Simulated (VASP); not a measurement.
# GdAl2: structure and properties in VASP, part 3 of 15

What structure does GdAl2 take at this level, and what are its properties? The start is a computed cell from the Materials Project.

VASP 6.6.1, plane waves and PAW; the level of theory is named at each step.

Still holding for the runs below: The k-mesh is coarse for a metal.

So far, largest spin moment in the PAW sphere (μB): step 2 (magnetic order: ferromagnetic) 7.05.

### Step 3. Magnetic order: antiferromagnetic within the cell

This step: r2SCAN with rVV10, DFT+U (Gd f 5 eV), spin-polarised from an antiferromagnetic start; plane waves and PAW (Gd, Al) (VASP 6.6.1).

Next, a pattern with opposite moments.

Contents of INCAR:

```
SYSTEM = GdAl2
PREC = Accurate
ENCUT = 450
EDIFF = 1E-06
NELM = 150
ISMEAR = 1
SIGMA = 0.2
LREAL = .FALSE.
ALGO = Normal
METAGGA = R2SCAN
LUSE_VDW = .TRUE.
IVDW_NL = 2
BPARAM = 11.95
CPARAM = 0.0093
LASPH = .TRUE.
NBANDS = 33
ISPIN = 2
MAGMOM = 7 -7 0 0 0 0
LDAU = .TRUE.
LDAUTYPE = 2
LDAUL = 3 -1
LDAUU = 5 0
LDAUJ = 0 0
LDAUPRINT = 1
LMAXMIX = 6
AMIX = 0.2
BMIX = 1E-04
AMIX_MAG = 0.8
BMIX_MAG = 1E-04
LORBIT = 11
LWAVE = .FALSE.
LCHARG = .FALSE.
KPAR = 8
ISIF = 2
```

Contents of POSCAR:

```
GdAl2
1.0
    0.0000000000      3.9421939115      3.9421939115
    3.9421939115      0.0000000000      3.9421939115
    3.9421939115      3.9421939115      0.0000000000
Gd Al
2 4
Direct
    0.5000000000      0.5000000000      0.5000000000
    0.7500000000      0.7500000000      0.7500000000
    0.1250000000      0.1250000000      0.1250000000
    0.6250000000      0.1250000000      0.1250000000
    0.1250000000      0.6250000000      0.1250000000
    0.1250000000      0.1250000000      0.6250000000
```

Contents of KPOINTS:

```
Automatic mesh
0
Gamma
5 5 5
0 0 0
```

The projector-augmented-wave data sets are Gd and Al (PBE family, release 64).

On the command line:

```sh
$ mpirun -np 8 vasp_std
```

What it wrote:

```text
[banner, memory and clock lines left out]
running    8 mpi-ranks, on    1 nodes
 distrk:  each k-point on    1 cores,    8 groups
 distr:  one band on    1 cores,    1 groups

 POSCAR found type information on POSCAR GdAl
 POSCAR found :  2 types and       6 ions
 [... a notice as in an earlier step ...]

 [... a notice as in an earlier step ...]

 [... a notice as in an earlier step ...]

 LDA part: xc-table for (None), standard interpolation
 POSCAR, INCAR and KPOINTS ok, starting setup
 FFT: planning ... GRIDC
 FFT: planning ... GRID_SOFT
 FFT: planning ... GRID
 WAVECAR not read
 entering main loop
       N       E                     dE             d eps       ncg     rms          rms(c)
Total rVV10 correction in eV:      1.2446194    58.1387899
Total rVV10 correction in eV:      1.2446194    58.1387899
Total rVV10 correction in eV:      1.2446194    58.1387899
Total rVV10 correction in eV:      1.2446194    58.1387899
Total rVV10 correction in eV:      1.2446194    58.1387899
Total rVV10 correction in eV:      1.2446194    58.1387899
Total rVV10 correction in eV:      1.2446194    58.1387899
Total rVV10 correction in eV:      1.2446194    58.1387899
DAV:   1     0.304082628441E+03    0.30408E+03   -0.15111E+04  1792   0.550E+03
DAV:   2    -0.228939316099E+02   -0.32698E+03   -0.30542E+03  2121   0.558E+02
DAV:   3    -0.982897732755E+02   -0.75396E+02   -0.73133E+02  2272   0.285E+02
DAV:   4    -0.108974430946E+03   -0.10685E+02   -0.10485E+02  2594   0.954E+01
DAV:   5    -0.111655079861E+03   -0.26806E+01   -0.26679E+01  2623   0.388E+01    0.729E+01
Total rVV10 correction in eV:      1.2282776    58.1387917
Total rVV10 correction in eV:      1.2282776    58.1387917
Total rVV10 correction in eV:      1.2282776    58.1387917
Total rVV10 correction in eV:      1.2282776    58.1387917
Total rVV10 correction in eV:      1.2282776    58.1387917
Total rVV10 correction in eV:      1.2282776    58.1387917
Total rVV10 correction in eV:      1.2282776    58.1387917
Total rVV10 correction in eV:      1.2282776    58.1387917
DAV:   6    -0.108473405434E+03    0.31817E+01   -0.31086E+01  1806   0.277E+02    0.498E+01
Total rVV10 correction in eV:      1.2246090    58.1387919
Total rVV10 correction in eV:      1.2246090    58.1387919
Total rVV10 correction in eV:      1.2246090    58.1387919
Total rVV10 correction in eV:      1.2246090    58.1387919
Total rVV10 correction in eV:      1.2246090    58.1387919
Total rVV10 correction in eV:      1.2246090    58.1387919
Total rVV10 correction in eV:      1.2246090    58.1387919
Total rVV10 correction in eV:      1.2246090    58.1387919
DAV:   7    -0.110478356269E+03   -0.20050E+01   -0.70321E+00  2568   0.421E+01    0.675E+01
Total rVV10 correction in eV:      1.2241635    58.1387919
Total rVV10 correction in eV:      1.2241635    58.1387919
Total rVV10 correction in eV:      1.2241635    58.1387919
Total rVV10 correction in eV:      1.2241635    58.1387919
Total rVV10 correction in eV:      1.2241635    58.1387919
Total rVV10 correction in eV:      1.2241635    58.1387919
Total rVV10 correction in eV:      1.2241635    58.1387919
Total rVV10 correction in eV:      1.2241635    58.1387919
DAV:   8    -0.110623149314E+03   -0.14479E+00   -0.10821E+00  2504   0.631E+00    0.687E+01
Total rVV10 correction in eV:      1.2238511    58.1387919
Total rVV10 correction in eV:      1.2238511    58.1387919
Total rVV10 correction in eV:      1.2238511    58.1387919
Total rVV10 correction in eV:      1.2238511    58.1387919
Total rVV10 correction in eV:      1.2238511    58.1387919
Total rVV10 correction in eV:      1.2238511    58.1387919
Total rVV10 correction in eV:      1.2238511    58.1387919
Total rVV10 correction in eV:      1.2238511    58.1387919
DAV:   9    -0.110628389067E+03   -0.52398E-02   -0.22341E-01  2404   0.735E+00    0.485E+01
Total rVV10 correction in eV:      1.2226714    58.1396827
Total rVV10 correction in eV:      1.2226714    58.1396827
Total rVV10 correction in eV:      1.2226714    58.1396827
Total rVV10 correction in eV:      1.2226714    58.1396827
Total rVV10 correction in eV:      1.2226714    58.1396827
Total rVV10 correction in eV:      1.2226714    58.1396827
Total rVV10 correction in eV:      1.2226714    58.1396827
Total rVV10 correction in eV:      1.2226714    58.1396827
DAV:  10    -0.110612132004E+03    0.16257E-01   -0.28161E-01  2198   0.121E+01    0.441E+01
Total rVV10 correction in eV:      1.2220326    58.1387919
Total rVV10 correction in eV:      1.2220326    58.1387919
Total rVV10 correction in eV:      1.2220326    58.1387919
Total rVV10 correction in eV:      1.2220326    58.1387919
Total rVV10 correction in eV:      1.2220326    58.1387919
Total rVV10 correction in eV:      1.2220326    58.1387919
Total rVV10 correction in eV:      1.2220326    58.1387919
Total rVV10 correction in eV:      1.2220326    58.1387919
DAV:  11    -0.110640177246E+03   -0.28045E-01   -0.27108E-01  2252   0.117E+01    0.800E+00
Total rVV10 correction in eV:      1.2219428    58.1387919
Total rVV10 correction in eV:      1.2219428    58.1387919
Total rVV10 correction in eV:      1.2219428    58.1387919
Total rVV10 correction in eV:      1.2219428    58.1387919
Total rVV10 correction in eV:      1.2219428    58.1387919
Total rVV10 correction in eV:      1.2219428    58.1387919
Total rVV10 correction in eV:      1.2219428    58.1387919
Total rVV10 correction in eV:      1.2219428    58.1387919
DAV:  12    -0.110639085473E+03    0.10918E-02   -0.69699E-02  2640   0.230E+00    0.845E+00
Total rVV10 correction in eV:      1.2220592    58.1387919
Total rVV10 correction in eV:      1.2220592    58.1387919
Total rVV10 correction in eV:      1.2220592    58.1387919
Total rVV10 correction in eV:      1.2220592    58.1387919
Total rVV10 correction in eV:      1.2220592    58.1387919
Total rVV10 correction in eV:      1.2220592    58.1387919
Total rVV10 correction in eV:      1.2220592    58.1387919
Total rVV10 correction in eV:      1.2220592    58.1387919
DAV:  13    -0.110639784569E+03   -0.69910E-03   -0.86210E-03  2256   0.544E-01    0.715E+00
Total rVV10 correction in eV:      1.2224343    58.1387919
Total rVV10 correction in eV:      1.2224343    58.1387919
Total rVV10 correction in eV:      1.2224343    58.1387919
Total rVV10 correction in eV:      1.2224343    58.1387919
Total rVV10 correction in eV:      1.2224343    58.1387919
Total rVV10 correction in eV:      1.2224343    58.1387919
Total rVV10 correction in eV:      1.2224343    58.1387919
Total rVV10 correction in eV:      1.2224343    58.1387919
DAV:  14    -0.110639854160E+03   -0.69591E-04   -0.62185E-03  2576   0.854E-01    0.427E+00
Total rVV10 correction in eV:      1.2228880    58.1387919
Total rVV10 correction in eV:      1.2228880    58.1387919
Total rVV10 correction in eV:      1.2228880    58.1387919
Total rVV10 correction in eV:      1.2228880    58.1387919
Total rVV10 correction in eV:      1.2228880    58.1387919
Total rVV10 correction in eV:      1.2228880    58.1387919
Total rVV10 correction in eV:      1.2228880    58.1387919
Total rVV10 correction in eV:      1.2228880    58.1387919
DAV:  15    -0.110640568095E+03   -0.71393E-03   -0.21654E-03  2016   0.304E-01    0.116E+00
Total rVV10 correction in eV:      1.2229770    58.1387919
Total rVV10 correction in eV:      1.2229770    58.1387919
Total rVV10 correction in eV:      1.2229770    58.1387919
Total rVV10 correction in eV:      1.2229770    58.1387919
Total rVV10 correction in eV:      1.2229770    58.1387919
Total rVV10 correction in eV:      1.2229770    58.1387919
Total rVV10 correction in eV:      1.2229770    58.1387919
Total rVV10 correction in eV:      1.2229770    58.1387919
DAV:  16    -0.110640612933E+03   -0.44839E-04   -0.10115E-03  2608   0.510E-01    0.768E-01
Total rVV10 correction in eV:      1.2229703    58.1387919
Total rVV10 correction in eV:      1.2229703    58.1387919
Total rVV10 correction in eV:      1.2229703    58.1387919
Total rVV10 correction in eV:      1.2229703    58.1387919
Total rVV10 correction in eV:      1.2229703    58.1387919
Total rVV10 correction in eV:      1.2229703    58.1387919
Total rVV10 correction in eV:      1.2229703    58.1387919
Total rVV10 correction in eV:      1.2229703    58.1387919
DAV:  17    -0.110640640270E+03   -0.27337E-04   -0.31929E-04  2126   0.116E-01    0.238E-01
Total rVV10 correction in eV:      1.2229770    58.1387919
Total rVV10 correction in eV:      1.2229770    58.1387919
Total rVV10 correction in eV:      1.2229770    58.1387919
Total rVV10 correction in eV:      1.2229770    58.1387919
Total rVV10 correction in eV:      1.2229770    58.1387919
Total rVV10 correction in eV:      1.2229770    58.1387919
Total rVV10 correction in eV:      1.2229770    58.1387919
Total rVV10 correction in eV:      1.2229770    58.1387919
DAV:  18    -0.110640655107E+03   -0.14837E-04   -0.15475E-04  2592   0.119E-01    0.160E-01
Total rVV10 correction in eV:      1.2229876    58.1387919
Total rVV10 correction in eV:      1.2229876    58.1387919
Total rVV10 correction in eV:      1.2229876    58.1387919
Total rVV10 correction in eV:      1.2229876    58.1387919
Total rVV10 correction in eV:      1.2229876    58.1387919
Total rVV10 correction in eV:      1.2229876    58.1387919
Total rVV10 correction in eV:      1.2229876    58.1387919
Total rVV10 correction in eV:      1.2229876    58.1387919
DAV:  19    -0.110640660056E+03   -0.49489E-05   -0.42979E-05  2000   0.334E-02    0.181E-01
Total rVV10 correction in eV:      1.2229934    58.1387919
Total rVV10 correction in eV:      1.2229934    58.1387919
Total rVV10 correction in eV:      1.2229934    58.1387919
Total rVV10 correction in eV:      1.2229934    58.1387919
Total rVV10 correction in eV:      1.2229934    58.1387919
Total rVV10 correction in eV:      1.2229934    58.1387919
Total rVV10 correction in eV:      1.2229934    58.1387919
Total rVV10 correction in eV:      1.2229934    58.1387919
DAV:  20    -0.110640659556E+03    0.49973E-06   -0.20648E-05  1848   0.651E-02    0.831E-02
Total rVV10 correction in eV:      1.2229969    58.1387919
Total rVV10 correction in eV:      1.2229969    58.1387919
Total rVV10 correction in eV:      1.2229969    58.1387919
Total rVV10 correction in eV:      1.2229969    58.1387919
Total rVV10 correction in eV:      1.2229969    58.1387919
Total rVV10 correction in eV:      1.2229969    58.1387919
Total rVV10 correction in eV:      1.2229969    58.1387919
Total rVV10 correction in eV:      1.2229969    58.1387919
DAV:  21    -0.110640660196E+03   -0.63985E-06   -0.12065E-05  1736   0.401E-02    0.278E-02
Total rVV10 correction in eV:      1.2229965    58.1387919
Total rVV10 correction in eV:      1.2229965    58.1387919
Total rVV10 correction in eV:      1.2229965    58.1387919
Total rVV10 correction in eV:      1.2229965    58.1387919
Total rVV10 correction in eV:      1.2229965    58.1387919
Total rVV10 correction in eV:      1.2229965    58.1387919
Total rVV10 correction in eV:      1.2229965    58.1387919
Total rVV10 correction in eV:      1.2229965    58.1387919
DAV:  22    -0.110640660633E+03   -0.43698E-06   -0.57855E-06  1552   0.250E-02
Total rVV10 correction in eV:      1.2229941    58.1387919
Total rVV10 correction in eV:      1.2229941    58.1387919
Total rVV10 correction in eV:      1.2229941    58.1387919
Total rVV10 correction in eV:      1.2229941    58.1387919
Total rVV10 correction in eV:      1.2229941    58.1387919
Total rVV10 correction in eV:      1.2229941    58.1387919
Total rVV10 correction in eV:      1.2229941    58.1387919
Total rVV10 correction in eV:      1.2229941    58.1387919
Total rVV10 correction in eV:      1.2229963    58.1387919
Total rVV10 correction in eV:      1.2229963    58.1387919
Total rVV10 correction in eV:      1.2229963    58.1387919
Total rVV10 correction in eV:      1.2229963    58.1387919
Total rVV10 correction in eV:      1.2229963    58.1387919
Total rVV10 correction in eV:      1.2229963    58.1387919
Total rVV10 correction in eV:      1.2229963    58.1387919
Total rVV10 correction in eV:      1.2229963    58.1387919
   1 F= -.11064066E+03 E0= -.11063780E+03  d E =-.857947E-02  mag=    -0.0000
```

It took 2.5 min on 8 MPI ranks of Intel Xeon 6975P-C (Granite Rapids), shared host; peak memory 4.7 GiB; 20 min of CPU time.

(Continued in part 4 of 15.)

[Lines on the potential files, build, host, timing and source positions are cut from VASP's logs without a mark.]

[Logs are printed without paths, hosts, clocks, repeated set-up lines and the standing remarks that a program may print on its own settings, such as how far it seeks lower states.]

[Hosts, paths, dates, database ids (printed as entryN), source tags and the programs' standing remarks are cut or masked in the printed files.]

[A measured line is paired with the nearest computed mode of its activity, which favours agreement.]

[In band tables of VASP the shares of atoms and orbitals are scaled to a sum of 1 inside the atoms' spheres.]
